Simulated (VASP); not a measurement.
# ZrGeS (P1) in VASP: further runs

The runs below take ZrGeS through single point, with PBE.

All numbers are computed with VASP 6.6.1; they aren't measurements. Logs are shortened: lines on timing, memory, paths and dates and some standing lists are left out, and cuts for length are marked.

## 1. Starting point

The typed cell holds 6 atoms: a = 3.568 Å, b = 3.561 Å, c = 7.805 Å, α = 90.05°, β = 89.83°, γ = 90.07°.

The cell was built by a generator and needn't be a form met in nature.

## 2. Single point, PBE

The input, INCAR:

```
PREC = Accurate
ENCUT = 520
EDIFF = 1E-6
ISMEAR = -1
SIGMA = 0.1
LREAL = F
LASPH = T
NELM = 100
ALGO = Fast
ISIF = 2
LWAVE = F
LCHARG = F
GGA = PE
NBANDS = 41
```

The input, KPOINTS:

```
Automatic mesh
0
Gamma
  4 4 2
```

The input, POSCAR:

```
ZrGeS
1.0
    3.5681470000     -0.0021840000      0.0052930000
   -0.0021840000      3.5608380000     -0.0016200000
    0.0115330000     -0.0035300000      7.8045760000
Ge S Zr
2 2 2
Direct
    0.0148788927      0.5530275254      0.6149948633
    0.5417597344      0.0302023015      0.4068837812
    0.9180307314      0.9829600342      0.0029640635
    0.4971805557      0.4962014609      0.0136474127
    0.1257013334      0.4357944704      0.2852631136
    0.5115930322      1.0045377010      0.6899997500
```

Potentials or basis: VASP PAW PBE potentials, release 64 (Ge_d, S, Zr_sv).

Launch:

```console
> cat potpaw_PBE.64/Ge_d/POTCAR potpaw_PBE.64/S/POTCAR potpaw_PBE.64/Zr_sv/POTCAR > POTCAR
> mpirun -np 1 vasp_std > vasp.out
```

OUTCAR:

```text
PREC = Accurate
   ENCUT = 520
   EDIFF = 1E-6
   ISMEAR = -1
   LREAL = F
   LASPH = T
   NELM = 100
   ISIF = 2
   GGA = PE

 ion  position               nearest neighbor table
   1  0.015  0.553  0.615-   6 2.46   6 2.48   5 2.64   6 2.70   6 2.71   2 2.90
   2  0.542  0.030  0.407-   6 2.21   5 2.28   5 2.70   5 2.75   1 2.90   5 3.12
   3  0.918  0.983  0.003-   4 2.29   4 2.37   4 2.70   4 2.76   5 2.83   6 2.85   5 3.04   6 3.23

   4  0.497  0.496  0.014-   3 2.29   3 2.37   5 2.51   3 2.70   3 2.76   6 3.07   5 3.10   6 3.11

   5  0.126  0.436  0.285-   2 2.28   4 2.51   1 2.64   2 2.70   2 2.75   3 2.83   3 3.04   4 3.10
                             2 3.12   6 3.78
   6  0.512  0.005  0.690-   2 2.21   1 2.46   1 2.48   1 2.70   1 2.71   3 2.85   4 3.07   4 3.11
                             3 3.23   5 3.78

  LATTYP: Found a triclinic cell.
 ALAT       =     3.5681515942
 B/A-ratio  =     2.1872908461
 C/A-ratio  =     0.9979506039
 COS(alpha) =     0.0009081528
 COS(beta)  =     0.0012260941
 COS(gamma) =     0.0029613953

  Lattice vectors:

 A1 = (   3.5681470000,  -0.0021840000,   0.0052930000)
 A2 = (   0.0115330000,  -0.0035300000,   7.8045760000)
 A3 = (   0.0021840000,  -3.5608380000,   0.0016200000)

Analysis of symmetry for initial positions (statically):
=====================================================================
 Subroutine PRICEL returns:
 Original cell was already a primitive cell.

 Routine SETGRP: Setting up the symmetry group for a
 triclinic supercell.

 Subroutine GETGRP returns: Found  1 space group operations
 (whereof  1 operations were pure point group operations)
 out of a pool of  2 trial point group operations.

The static configuration has the point symmetry C_1 .

Analysis of symmetry for dynamics (positions and initial velocities):
=====================================================================
 Subroutine PRICEL returns:
 Original cell was already a primitive cell.

 Routine SETGRP: Setting up the symmetry group for a
 triclinic supercell.

 Subroutine GETGRP returns: Found  1 space group operations
 (whereof  1 operations were pure point group operations)
 out of a pool of  2 trial point group operations.

The dynamic configuration has the point symmetry C_1 .

 Subroutine INISYM returns: Found  1 space group operations
 (whereof  1 operations are pure point group operations),
 and found     1 'primitive' translations

----------------------------------------------------------------------------------------

                                     Primitive cell

  volume of cell :      99.1615

  direct lattice vectors                    reciprocal lattice vectors
     3.568147000 -0.002184000  0.005293000     0.280258231  0.000171705 -0.000414066
    -0.002184000  3.560838000 -0.001620000     0.000171705  0.280832933  0.000126767
     0.011533000 -0.003530000  7.804576000    -0.000190033  0.000058176  0.128130266

  length of vectors
     3.568151594  3.560839038  7.804585320     0.280258590  0.280833014  0.128130420

  position of ions in fractional coordinates (direct lattice)
     0.014878893  0.553027525  0.614994863
     0.541759734  0.030202301  0.406883781
     0.918030731  0.982960034  0.002964064
     0.497180556  0.496201461  0.013647413
     0.125701333  0.435794470  0.285263114
     0.511593032  0.004537701  0.689999750

  ion indices of the primitive-cell ions
   primitive index   ion index
                 1           1
                 2           2
                 3           3
                 4           4
                 5           5
                 6           6

----------------------------------------------------------------------------------------

 KPOINTS: Automatic mesh

Automatic generation of k-mesh.
 Grid dimensions read from file:
 generate k-points for:    4    4    2

 Generating k-lattice:

  Cartesian coordinates                     Fractional coordinates (reciprocal lattice)
     0.070064558  0.000042926 -0.000103517     0.250000000  0.000000000  0.000000000
     0.000042926  0.070208233  0.000031692    -0.000000000  0.250000000 -0.000000000
    -0.000095017  0.000029088  0.064065133     0.000000000 -0.000000000  0.500000000

  Length of vectors
     0.070064647  0.070208254  0.064065210

  Shift w.r.t. Gamma in fractional coordinates (k-lattice)
     0.000000000  0.000000000  0.000000000

 Subroutine IBZKPT returns following result:
 ===========================================

 Found     20 irreducible k-points:

 Following reciprocal coordinates:
            Coordinates               Weight
  0.000000  0.000000  0.000000      1.000000
  0.250000  0.000000 -0.000000      2.000000
  0.500000  0.000000 -0.000000      1.000000
  0.000000  0.250000 -0.000000      2.000000
  0.250000  0.250000 -0.000000      2.000000
  0.500000  0.250000 -0.000000      2.000000
[... 12 lines left out ...]
  0.250000  0.500000  0.500000      2.000000
  0.500000  0.500000  0.500000      1.000000
   k-points           NKPTS =     20   k-points in BZ     NKDIM =     20   number of bands    NBANDS=     41
   number of dos      NEDOS =    301   number of ions     NIONS =      6
   total plane-waves  NPLWV =  47040
   dimension x,y,z NGX =    28 NGY =   28 NGZ =   60
   dimension x,y,z NGXF=    56 NGYF=   56 NGZF=  120
   ions per type =               2   2   2
   NGX,Y,Z   is equivalent  to a cutoff of  13.05, 13.07, 12.78 a.u.
   NGXF,Y,Z  is equivalent  to a cutoff of  26.09, 26.14, 25.56 a.u.
 SYSTEM =  unknown system
   PREC   = accura    normal or accurate (medium, high low for compatibility)
   ISTART =      0    job   : 0-new  1-cont  2-samecut
   ICHARG =      2    charge: 1-file 2-atom 10-const
   ISPIN  =      1    spin polarized calculation?
   LNONCOLLINEAR =      F non collinear calculations
   LSORBIT =      F    spin-orbit coupling
   LASPH  =      T    aspherical Exc in radial PAW
   ENCUT  =  520.0 eV  38.22 Ry    6.18 a.u.   6.63  6.62 14.51*2*pi/ulx,y,z
   NELM   =    100;   NELMIN=  2; NELMDL= -5     # of ELM steps
   EDIFF  = 0.1E-05   stopping-criterion for ELM
   LREAL  =      F    real-space projection
   EDIFFG = 0.1E-04   stopping-criterion for IOM
   NSW    =      0    number of steps for IOM
   IBRION =     -1    ionic relax: 0-MD 1-quasi-New 2-CG
   NFREE  =      0    steps in history (QN), initial steepest desc. (CG)
   ISIF   =      2    stress and relaxation
   ISYM   =      2    0-nonsym 1-usesym 2-fastsym
   POTIM  = 0.5000    time-step for ionic-motion
   TEBEG  =    0.0;   TEEND  =   0.0 temperature during run
   PSTRESS=    0.0 pullay stress
   NELECT =      64.0000    total number of electrons
   NUPDOWN=      -1.0000    fix difference up-down
   EMIN   =  10.00;   EMAX   =-10.00  energy-range for DOS
   EFERMI =   0.00;   METHOD = LEGACY
   ISMEAR =    -1;   SIGMA  =   0.10  broadening in eV -4-tet -1-fermi 0-gaus
   EFERMI_NEDOS =   21; number of points for ismear=-14 and -15
   IALGO  =     68    algorithm
   IMIX   =      4    mixing-type and parameters
     AMIX     =   0.40;   BMIX     =  1.00
     AMIX_MAG =   1.60;   BMIX_MAG =  1.00
  volume/ion in A,a.u.               =      16.53       111.53
  Fermi-wavevector in a.u.,A,eV,Ry     =   1.414774  2.673536 27.233232  2.001586
  Thomas-Fermi vector in A             =   2.536282
   LORBIT       =      0    0 simple, 1 ext, 2 COOP (PROOUT), +10 PAW based schemes
   GGA     = PE    functional components
   LHFCALC =     F    Hartree Fock is set to
   AEXX    =    0.0000 exact exchange contribution
   IVDW    =     0    specifies the selected vdW correction
   LEPSILON=     F    determine dielectric tensor
   LRPA    =     F    only Hartree local field effects (RPA)
 non-spin polarized calculation
 RMM-DIIS sequential band-by-band and
  energy-cutoff  :      520.00
  volume of cell :       99.16
 maximum number of plane-waves:      2700
 NGX is ok and might be reduce to    28
   NGX = 13   NGY = 13   NGZ = 29

 number of electron      64.0000003 magnetization

 Free energy of the ion-electron system (eV)
  ---------------------------------------------------
  ext. energy  EPLUGINS =         0.00000000
  ---------------------------------------------------
  free energy    TOTEN  =       -32.27818573 eV

  energy without entropy =      -32.16576228  energy(sigma->0) =      -32.22197401

 E-fermi :   9.7353     XC(G=0): -11.7686

 val. band max:        9.7119425334   @ k =   0.2500   0.2500   0.5000
 cond. band min:       9.7715115568   @ k =   0.2500  -0.0000   0.5000
 fundamental gap:      0.0595690234
 Fermi energy:         9.7352527959

 k-point     1 :       0.0000    0.0000    0.0000
  band No.  band energies     occupation
      1     -39.0356      2.00000
      2     -38.7891      2.00000
      3     -17.4856      2.00000
      4     -17.4099      2.00000
      5     -17.2045      2.00000
      6     -17.0200      2.00000
[... 33 lines left out ...]
     40      13.4751      0.00000
     41      13.6688      0.00000

 k-point     2 :       0.2500    0.0000   -0.0000
  band No.  band energies     occupation
      1     -39.0283      2.00000
      2     -38.7813      2.00000
      3     -17.4732      2.00000
      4     -17.4131      2.00000
      5     -17.2557      2.00000
      6     -17.0552      2.00000
[... 33 lines left out ...]
     40      13.0808      0.00000
     41      14.9306      0.00000

 k-point     3 :       0.5000    0.0000   -0.0000
  band No.  band energies     occupation
      1     -39.0210      2.00000
      2     -38.7735      2.00000
      3     -17.4894      2.00000
      4     -17.4165      2.00000
      5     -17.2973      2.00000
      6     -17.1217      2.00000
[... 699 lines left out ...]
      2     -38.7665      2.00000
      3     -17.4796      2.00000
      4     -17.4177      2.00000
      5     -17.2749      2.00000
      6     -17.1681      2.00000
[... 33 lines left out ...]
     40      13.6644      0.00000
     41      15.0997      0.00000

 k-point    20 :       0.5000    0.5000    0.5000
  band No.  band energies     occupation
      1     -39.0072      2.00000
      2     -38.7597      2.00000
      3     -17.4949      2.00000
      4     -17.4125      2.00000
      5     -17.2763      2.00000
      6     -17.2204      2.00000
[... 33 lines left out ...]
     40      14.1274      0.00000
     41      14.4160      0.00000

------------------------ aborting loop because EDIFF is reached ----------------------------------------

  FORCE on cell =-STRESS in cart. coord.  units (eV):
  Direction    XX          YY          ZZ          XY          YZ          ZX
  --------------------------------------------------------------------------------------
  -------------------------------------------------------------------------------------
  Total       17.9256242     17.8108808     22.3169085     -2.9043998     -1.3055023     -0.7013623
  in kB      289.6288400    287.7749031    360.5799314    -46.9271219    -21.0933314    -11.3320875
  external PRESSURE =     312.6612248 kB  Pullay stress =       0.0000000 kB

 VOLUME and BASIS-vectors are now :
 -----------------------------------------------------------------------------
  energy-cutoff  :      520.00
  volume of cell :       99.16
      direct lattice vectors                 reciprocal lattice vectors
     3.568147000 -0.002184000  0.005293000     0.280258231  0.000171705 -0.000414066
    -0.002184000  3.560838000 -0.001620000     0.000171705  0.280832933  0.000126767
     0.011533000 -0.003530000  7.804576000    -0.000190033  0.000058176  0.128130266

 POSITION                                       TOTAL-FORCE (eV/Angst)
 -----------------------------------------------------------------------------------
      0.05897      1.96704      4.79896        -0.493779     -2.092087      0.205354
      1.93770      0.10493      3.17837         3.795363     -3.636057     -5.324268
      3.27356      3.49815      0.02640         1.755344      0.234271      0.166503
      1.77309      1.76576      0.10834        -0.610992     -0.155875     -0.484747
      0.45086      1.55051      2.22632        -3.924441      3.390046     -3.600124
      1.83339      0.01260      5.38786        -0.521495      2.259701      9.037282
 -----------------------------------------------------------------------------------
    total drift:                                0.004991     -0.004750     -0.001389

  FREE ENERGIE OF THE ION-ELECTRON SYSTEM (eV)
  ---------------------------------------------------
  free  energy   TOTEN  =       -32.2781857305 eV

  energy  without entropy=      -32.1657622845  energy(sigma->0) =      -32.22197401
```

It took 3.8 min on 1 thread of Intel Xeon 6975P-C (Granite Rapids), shared host; peak memory 0.24 GiB.

Results:

```yaml
Free_energy: -32.2782 eV
Pressure: 31.3 GPa
Largest_force: 9.330 eV/Å
Band_gap_on_the_k_mesh: none (metal or under the smearing width)
```

Forces in eV/Å, atoms in the order of the input:
```
Ge  -0.494 -2.092  0.205
Ge   3.795 -3.636 -5.324
S    1.755  0.234  0.167
S   -0.611 -0.156 -0.485
Zr  -3.924  3.390 -3.600
Zr  -0.521  2.260  9.037
```

Stress tensor (GPa, compression positive):
```
28.96 -4.69 -1.13
-4.69 28.78 -2.11
-1.13 -2.11 36.06
```

Caveat: the k mesh is coarse (spacing up to 0.44 Å⁻¹), so the values aren't converged; the pressure on the cell as given is tens of GPa; forces of over 1 eV/Å show positions far from the minimum, so gaps and moduli don't describe the material at rest.

## 3. Single point, PBE

The input, INCAR:

```
SYSTEM = ZrGeS
PREC = Accurate
ENCUT = 520
EDIFF = 1E-6
ISMEAR = -1
SIGMA = 0.1
LREAL = .False.
LASPH = .True.
NELM = 100
ALGO = Normal
ISIF = 2
LWAVE = .False.
LCHARG = .False.
GGA = PE
NBANDS = 41
```

The input, KPOINTS:

```
regular mesh
0
Gamma
  4 4 2
  0 0 0
```

The input, POSCAR:

```
ZrGeS
1.0
    3.5681470000     -0.0021840000      0.0052930000
   -0.0021840000      3.5608380000     -0.0016200000
    0.0115330000     -0.0035300000      7.8045760000
Ge S Zr
2 2 2
Direct
    0.0200519738      0.5486773246      0.6162248561
    0.5501678192      0.0103588839      0.4101248733
    0.9504100609      0.9850206558      0.0048970262
    0.5003084004      0.5005009003      0.0014025975
    0.1236941320      0.4394965481      0.2804139868
    0.5037529003      1.0180586981      0.6960062777
```

Potentials or basis: VASP PAW PBE potentials, release 64 (Ge_d, S, Zr_sv).

Launch:

```console
> cat potpaw_PBE.64/Ge_d/POTCAR potpaw_PBE.64/S/POTCAR potpaw_PBE.64/Zr_sv/POTCAR > POTCAR
> mpirun -np 1 vasp_std > vasp.out
```

It took 57 s on 1 thread of Intel Xeon 6975P-C (Granite Rapids), shared host; peak memory 0.24 GiB.

The run converged. Its results:

```yaml
Free_energy: -33.3787 eV
Pressure: 27.2 GPa
Largest_force: 8.843 eV/Å
Band_gap_on_the_k_mesh: none (metal or under the smearing width)
```

Forces in eV/Å, atoms in the order of the input:
```
Ge  -1.083 -1.249 -0.061
Ge   2.879 -2.552 -5.591
S    1.445  0.320  0.057
S   -0.509 -0.308 -0.125
Zr  -2.790  2.094 -2.958
Zr   0.058  1.696  8.678
```

Stress tensor (GPa, compression positive):
```
24.75 -1.23 -1.22
-1.23 24.66  0.45
-1.22  0.45 32.18
```

Levels at points of the mesh, in eV from the Fermi level:
```
           k point  band 30  band 31  band 32  band 33  band 34  band 35
(0.00, 0.00, 0.00)    -0.81     0.04     0.72     1.00     1.31     1.79
(0.50, 0.00, 0.00)    -1.96    -1.62    -1.28    -1.12    -0.42     1.52
(0.00, 0.50, 0.00)    -1.93    -1.68    -1.21    -1.00    -0.25     1.50
(0.50, 0.50, 0.00)    -1.91     0.28     0.54     2.13     2.33     3.35
(0.00, 0.00, 0.50)    -0.49    -0.16     0.08     1.00     1.70     1.88
(0.50, 0.00, 0.50)    -2.70    -1.64    -0.95    -0.58     0.40     1.20
(0.00, 0.50, 0.50)    -2.50    -1.69    -0.77    -0.52     0.21     1.11
(0.50, 0.50, 0.50)    -1.21     0.31     0.63     1.59     1.99     2.27
```

Caveat: the k mesh is coarse (spacing up to 0.44 Å⁻¹), so the values aren't converged; so large a pressure means that the cell lies far from this level's equilibrium, or that cutoff or potentials fall short; forces of over 1 eV/Å show positions far from the minimum, so gaps and moduli don't describe the material at rest.
